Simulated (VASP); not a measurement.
# A VASP study of CdPbSO (AM05): structure first, properties next

What structure does CdPbSO take at this level, and what are its properties? The steps: rough relaxation of the start cell, full relaxation (AM05), second relaxation, density, ELF and potential (AM05), band structure (AM05), density of states (AM05), electric field gradients (AM05), volume scan with AM05, fit for AM05 and total and projected DOS (AM05), changed input. The cell is invented: it takes the structure of a Materials Project entry for PbS (space group 187 there), with some of its atoms replaced by other elements, volume scaled by an estimate. It may not be a known or stable phase.

Program: VASP 6.6.1. Level of theory: AM05; plane waves and PAW (Pb_d, Cd, S, O); invented cell. Results are calculated unless marked as measured.

## Step 1: Starting point

Before any relaxation, the start is as follows. Symmetry: P3m1, No. 156, trigonal system. The conventional cell has a = 3.741 Å, b = 3.741 Å, c = 6.930 Å, α = 90.00°, β = 90.00°, γ = 120.00°. Nearest to Pb lie 3 O at 2.77 Å and 3 S at 2.77 Å. Nearest to Cd lie 3 S at 2.77 Å and 3 O at 2.77 Å. Nearest to S lie 3 Cd at 2.77 Å and 3 Pb at 2.77 Å. O has 3 Pb at 2.77 Å and 3 Cd at 2.77 Å nearest. It derives from PbS. it takes the structure of a Materials Project entry for PbS (space group 187 there), with some of its atoms replaced by other elements, volume scaled by an estimate. Farther neighbours and most contacts between anions are not listed.

Coordinates:

```xyz
4
Lattice="3.7407 0.0000 0.0000 -1.8703 3.2395 0.0000 0.0000 0.0000 6.9298" Properties=species:S:1:pos:R:3 pbc="T T T"
Pb    0.0000    0.0000    0.0000
Cd    0.0000    0.0000    3.4649
S     1.8703    1.0798    5.1973
O     1.8703    1.0798    1.7324
```

## Step 2: Rough relaxation of the start cell

The start is only an estimate, so a cheap relaxation brings it near a minimum before any careful run. AM05 is built from the electron gas and the surface model, and does well on lattice constants.

INCAR reads:

```
SYSTEM = CdPbSO
PREC = Normal
ENCUT = 520
EDIFF = 1E-05
NELM = 60
ISMEAR = 0
SIGMA = 0.05
LREAL = .FALSE.
ALGO = Fast
GGA = AM
NBANDS = 25
LORBIT = 11
LWAVE = .FALSE.
LCHARG = .FALSE.
KPAR = 2
IBRION = 2
NSW = 40
ISIF = 3
EDIFFG = -0.04
```

POSCAR reads:

```
CdPbSO
1.0
    3.7406830000      0.0000000000      0.0000000000
   -1.8703410000      3.2395270000      0.0000000000
    0.0000000000      0.0000000000      6.9297700000
Pb Cd S O
1 1 1 1
Direct
    0.0000000000      0.0000000000      0.0000000000
    0.0000000000      0.0000000000      0.5000000000
    0.6666666700      0.3333333300      0.7500000000
    0.6666666700      0.3333333300      0.2500000000
```

KPOINTS reads:

```
Automatic mesh
0
Gamma
5 5 3
0 0 0
```

PAW data sets: Pb_d, Cd, S and O (PBE family, release 64).

The run is started by

```sh
$ mpirun -np 2 vasp_std
```

The log of the run:

```text
[banner, memory and clock lines left out]
running    2 mpi-ranks, on    1 nodes
 distrk:  each k-point on    1 cores,    2 groups
 distr:  one band on    1 cores,    1 groups

 POSCAR found type information on POSCAR PbCdS O
 POSCAR found :  4 types and       4 ions
|                                                                             |
|               ----> ADVICE to this user running VASP <----                  |
|                                                                             |
|     You enforced a specific xc type in the INCAR file but a different       |
|     [... a line on the potential file left out ...]
|     I HOPE YOU KNOW WHAT YOU ARE DOING!                                     |
|                                                                             |

 LDA part: xc-table for (Slater+PW92), standard interpolation
 POSCAR, INCAR and KPOINTS ok, starting setup
 FFT: planning ... GRIDC
 FFT: planning ... GRID_SOFT
 FFT: planning ... GRID
 WAVECAR not read
 entering main loop
       N       E                     dE             d eps       ncg     rms          rms(c)
DAV:   1     0.362355925733E+03    0.36236E+03   -0.18588E+04   601   0.159E+03
DAV:   2     0.164974757164E+02   -0.34586E+03   -0.33460E+03   644   0.421E+02
DAV:   3    -0.171629389482E+02   -0.33660E+02   -0.32919E+02   770   0.134E+02
DAV:   4    -0.182826082947E+02   -0.11197E+01   -0.11155E+01   710   0.254E+01
DAV:   5    -0.183183350774E+02   -0.35727E-01   -0.35715E-01   799   0.477E+00    0.106E+01
RMM:   6    -0.162090015420E+02    0.21093E+01   -0.90730E+00   602   0.132E+01    0.113E+01
RMM:   7    -0.153336912784E+02    0.87531E+00   -0.15720E+00   645   0.953E+00    0.434E+00
RMM:   8    -0.152188538320E+02    0.11484E+00   -0.53929E-01   658   0.484E+00    0.205E+00
RMM:   9    -0.152190935100E+02   -0.23968E-03   -0.16971E-01   646   0.314E+00    0.406E-01
RMM:  10    -0.152211655356E+02   -0.20720E-02   -0.35317E-02   705   0.146E+00    0.289E-01
RMM:  11    -0.152208287601E+02    0.33678E-03   -0.66093E-03   682   0.653E-01    0.106E-01
RMM:  12    -0.152210114876E+02   -0.18273E-03   -0.22479E-03   721   0.307E-01    0.647E-02
RMM:  13    -0.152210491390E+02   -0.37651E-04   -0.51489E-04   690   0.159E-01    0.468E-02
RMM:  14    -0.152210279858E+02    0.21153E-04   -0.14960E-04   559   0.844E-02    0.107E-02
RMM:  15    -0.152210313284E+02   -0.33426E-05   -0.46741E-05   466   0.461E-02
   1 F= -.15221031E+02 E0= -.15221031E+02  d E =-.152210E+02
 curvature:   0.00 expect dE= 0.000E+00 dE for cont linesearch  0.000E+00
 trial: gam= 0.00000 g(F)=  0.511E+00 g(S)=  0.206E+00 ort = 0.000E+00 (trialstep = 0.100E+01)
 search vector abs. value=  0.717E+00
 bond charge predicted
       N       E                     dE             d eps       ncg     rms          rms(c)
DAV:   1    -0.178900426297E+02   -0.26690E+01   -0.19258E+02   695   0.103E+02    0.116E+01
RMM:   2    -0.159045790274E+02    0.19855E+01   -0.12292E+01   600   0.297E+01    0.395E+00
RMM:   3    -0.157417226453E+02    0.16286E+00   -0.28364E+00   676   0.143E+01    0.229E+00
RMM:   4    -0.157318265256E+02    0.98961E-02   -0.80952E-01   715   0.770E+00    0.155E+00
RMM:   5    -0.157403160967E+02   -0.84896E-02   -0.19087E-01   729   0.344E+00    0.723E-01
RMM:   6    -0.157432651626E+02   -0.29491E-02   -0.36059E-02   724   0.147E+00    0.350E-01
RMM:   7    -0.157436950827E+02   -0.42992E-03   -0.66217E-03   780   0.655E-01    0.138E-01
RMM:   8    -0.157437646990E+02   -0.69616E-04   -0.15762E-03   753   0.291E-01    0.416E-02
RMM:   9    -0.157437716603E+02   -0.69613E-05   -0.21027E-04   702   0.118E-01    0.304E-02
RMM:  10    -0.157437706564E+02    0.10039E-05   -0.36244E-05   434   0.527E-02
   2 F= -.15743771E+02 E0= -.15743771E+02  d E =-.522739E+00
[...]
3 F= -.15820529E+02 E0= -.15820529E+02  d E =-.599498E+00
[...]
4 F= -.15823049E+02 E0= -.15823049E+02  d E =-.602017E+00
[...]
5 F= -.15883324E+02 E0= -.15883324E+02  d E =-.602749E-01
[...]
6 F= -.15884228E+02 E0= -.15884228E+02  d E =-.611794E-01
[...]
7 F= -.15884221E+02 E0= -.15884221E+02  d E =-.611723E-01
[...]
8 F= -.15889250E+02 E0= -.15889250E+02  d E =-.502850E-02
 trial-energy change:   -0.005029  1 .order   -0.005033   -0.008060   -0.002006
 step:   1.4351(harm=  1.4351)  dis= 0.01308  next Energy=   -15.889587 (dE=-0.537E-02)
 bond charge predicted
       N       E                     dE             d eps       ncg     rms          rms(c)
DAV:   1    -0.158907074909E+02   -0.14601E-02   -0.21851E-01   632   0.374E+00    0.268E-01
RMM:   2    -0.158897854305E+02    0.92206E-03   -0.64890E-03   622   0.764E-01    0.121E-01
RMM:   3    -0.158896211513E+02    0.16428E-03   -0.15741E-03   705   0.384E-01    0.869E-02
RMM:   4    -0.158895837113E+02    0.37440E-04   -0.46707E-04   643   0.186E-01    0.527E-02
RMM:   5    -0.158895726315E+02    0.11080E-04   -0.13621E-04   644   0.102E-01    0.111E-02
RMM:   6    -0.158895749450E+02   -0.23135E-05   -0.38273E-05   446   0.552E-02
   9 F= -.15889575E+02 E0= -.15889575E+02  d E =-.535388E-02
 curvature:  -0.79 expect dE=-0.312E-03 dE for cont linesearch -0.208E-07
 trial: gam= 0.04346 g(F)=  0.131E-03 g(S)=  0.266E-03 ort = 0.147E-04 (trialstep = 0.115E+01)
 search vector abs. value=  0.414E-03
 reached required accuracy - stopping structural energy minimisation
```

It took 76 s on 2 MPI ranks of AMD EPYC 7R43, shared host; peak memory 0.31 GiB; 2.5 min of CPU time.

The logs omit lines about the potential files and the build; timing stands in the text.

Parts of OUTCAR (step 2):

```text
ion  position               nearest neighbor table
   1  0.000  0.000  0.000-   3 2.77   4 2.77   3 2.77   4 2.77   3 2.77   4 2.77   2 3.46   2 3.46

  LATTYP: Found a hexagonal cell.
 ALAT       =     3.7406830000
 C/A-ratio  =     1.8525413674

 Subroutine GETGRP returns: Found  6 space group operations
 (whereof  6 operations were pure point group operations)

The static configuration has the point symmetry C_3v.

 Found     12 irreducible k-points:

   k-points           NKPTS =     12   k-points in BZ     NKDIM =     12   number of bands    NBANDS=     25

   dimension x,y,z NGX =    24 NGY =   24 NGZ =   40
   dimension x,y,z NGXF=    48 NGYF=   48 NGZF=   80

   ENCUT  =  520.0 eV  38.22 Ry    6.18 a.u.   6.96  6.96 12.88*2*pi/ulx,y,z

   NELECT =      38.0000    total number of electrons

 k-points in reciprocal lattice and weights: Automatic mesh
   0.00000000  0.00000000  0.00000000       0.013
   0.20000000  0.00000000  0.00000000       0.080
   0.40000000 -0.00000000  0.00000000       0.080
   0.20000000  0.20000000  0.00000000       0.080
   0.40000000  0.20000000  0.00000000       0.080
   0.00000000  0.00000000  0.33333333       0.027
   0.20000000  0.00000000  0.33333333       0.080
   0.00000000  0.20000000  0.33333333       0.080
   0.40000000 -0.00000000  0.33333333       0.080
   0.00000000  0.40000000  0.33333333       0.080
   0.20000000  0.20000000  0.33333333       0.160
   0.40000000  0.20000000  0.33333333       0.160

 average (electrostatic) potential at core
       1 -91.8420       2 -36.0686       3 -85.8698       4 -69.6334

 E-fermi :   4.8747

 k-point     1 :       0.0000    0.0000    0.0000
  band No.  band energies     occupation
    ...
     15       2.7412      2.00000
     16       2.9229      2.00000
     17       2.9229      2.00000
     18       4.6295      2.00000
     19       4.6295      2.00000
     20       7.4433      0.00000
     21       8.1968      0.00000
     22      10.8965      0.00000
     23      10.8965      0.00000
     24      12.0715      0.00000
    ...

 k-point     2 :       0.2000    0.0000    0.0000
  band No.  band energies     occupation
    ...
     15       2.6382      2.00000
     16       2.6902      2.00000
     17       3.0534      2.00000
     18       3.6275      2.00000
     19       4.3271      2.00000
     20       6.8434      0.00000
     21       8.6909      0.00000
     22       9.5951      0.00000
     23      10.6107      0.00000
     24      11.6379      0.00000
    ...

 k-point     3 :       0.4000   -0.0000    0.0000
  band No.  band energies     occupation
    ...
     15       1.0346      2.00000
     16       2.2468      2.00000
     17       2.6550      2.00000
     18       3.6942      2.00000
     19       4.0212      2.00000
     20       5.1794      0.00000
     21       8.1768      0.00000
     22       9.6114      0.00000
     23       9.6527      0.00000
     24      10.7239      0.00000
    ...

  Total        0.0886012      0.0886012     -0.0798307      0.0000000      0.0000000      0.0000000
  in kB        1.8767464      1.8767470     -1.6909701      0.0000003      0.0000000      0.0000000
  external PRESSURE =       0.6875077 kB  Pullay stress =       0.0000000 kB

  energy-cutoff  :      520.00
  volume of cell :       75.64
      direct lattice vectors                 reciprocal lattice vectors
     3.605176010 -0.000000021  0.000000000     0.277378969  0.160144758 -0.000000000
    -1.802587541  3.122174461 -0.000000000     0.000000002  0.320289598  0.000000000
     0.000000000 -0.000000000  6.719869545    -0.000000000  0.000000000  0.148812413

 POSITION                                       TOTAL-FORCE (eV/Angst)
 -----------------------------------------------------------------------------------
     -1.80259      3.12217      0.21930         0.000000     -0.000000      0.002544
      3.60518     -0.00000      3.25839         0.000000     -0.000000      0.037764
      1.80259      1.04072      4.86271        -0.000000      0.000000     -0.035581
      1.80259      1.04072      1.73941        -0.000000      0.000000     -0.004727
 -----------------------------------------------------------------------------------
    total drift:                               -0.000035      0.000023     -0.001043

  FREE ENERGIE OF THE ION-ELECTRON SYSTEM (eV)
  ---------------------------------------------------
  free  energy   TOTEN  =       -15.8895749450 eV

  energy  without entropy=      -15.8895749450  energy(sigma->0) =      -15.88957494

 reached required accuracy - stopping structural energy minimisation

 total charge
# of ion       s       p       d       tot
------------------------------------------
    1        1.468   0.531   9.855  11.854
    2        0.378   0.255   9.587  10.220
    3        1.338   2.358   0.000   3.696
    4        1.582   3.259   0.000   4.841
--------------------------------------------------
tot          4.766   6.403  19.443  30.612

[... 3 further parts left out ...]
```

The gap is read on the k-mesh alone, so it is an upper bound where the band edges lie off the mesh. This relaxation is a rough one on cheap settings, only to bring the start near its minimum. The PAW data sets were made with PBE, which is usual practice but a small mismatch for other functionals. After so large a change of volume the plane waves of the start cell no longer fit, so the final stress carries a basis-set error. The run keeps the 6 symmetry operations of its start, so it cannot find a distortion of lower symmetry.

Step by step:

```tsv
step	energy less that of the first step (eV)	largest force (eV/Å)	pressure (GPa)	volume (Å³)
1	0.0000	2.4827	-4.42	83.98
2	-0.5227	1.3131	-0.69	77.13
3	-0.5995	0.5404	3.38	73.27
4	-0.6020	0.6202	2.75	73.83
5	-0.6623	0.2696	-0.72	76.41
6	-0.6632	0.2104	-0.34	76.09
7	-0.6632	0.2238	-0.40	76.14
8	-0.6682	0.0773	-0.10	75.76
9	-0.6685	0.0378	0.07	75.64
```

```tsv
conventional cell, symmetrised	before	after	change
a (Å)	3.741	3.605	-3.6 %
b (Å)	3.741	3.605	-3.6 %
c (Å)	6.930	6.720	-3.0 %
volume (Å³/atom)	20.99	18.91	-9.9 %
```

The atoms that moved most (Å, as changes of fractional coordinates times the final cell):

```tsv
atom	dx	dy	dz	length
Pb1	0.000	0.000	0.219	0.219
S3	0.000	0.000	-0.177	0.177
Cd2	0.000	0.000	-0.102	0.102
O4	0.000	0.000	0.059	0.059
```

Final coordinates:

```xyz
4
Lattice="3.6052 0.0000 0.0000 -1.8026 3.1222 0.0000 0.0000 0.0000 6.7199" Properties=species:S:1:pos:R:3 pbc="T T T"
Pb    0.0000    0.0000    0.2193
Cd    0.0000    0.0000    3.2584
S     1.8026    1.0407    4.8627
O     1.8026    1.0407    1.7394
```

A gap read on the k-mesh alone can miss the band edges.

This step gave:

```
electrons                       : 38
bands                           : 25
irreducible k-points            : 12
symmetry operations             : 6
free energy (TOTEN)             : -15.89 eV
Fermi energy                    : 4.875 eV
pressure                        : 0.06875 GPa
metallic                        : no
valence top at k                : 0, 0, 0
conduction bottom at k          : 0.4, 0, 0
least direct gap at k           : 0, 0, 0.3333
SCF cycles over all ionic steps : 74
gap on the k-mesh               : 0.5499 eV
least direct gap on the k-mesh  : 1.156 eV
```

It ends with a largest force of 0.038 eV/Å and a pressure of 0.07 GPa.

[end of part 1 of 6]

[Lines on the potential files, build, host, timing and source positions are cut from VASP's logs without a mark.]

[Logs are printed without paths, hosts, clocks, repeated set-up lines and the standing remarks that a program may print on its own settings, such as how far it seeks lower states.]

[Hosts, paths, dates, database ids (printed as entryN), source tags and the programs' standing remarks are cut or masked in the printed files.]

[A measured line is paired with the nearest computed mode of its activity, which favours agreement.]

[In band tables of VASP the shares of atoms and orbitals are scaled to a sum of 1 inside the atoms' spheres.]
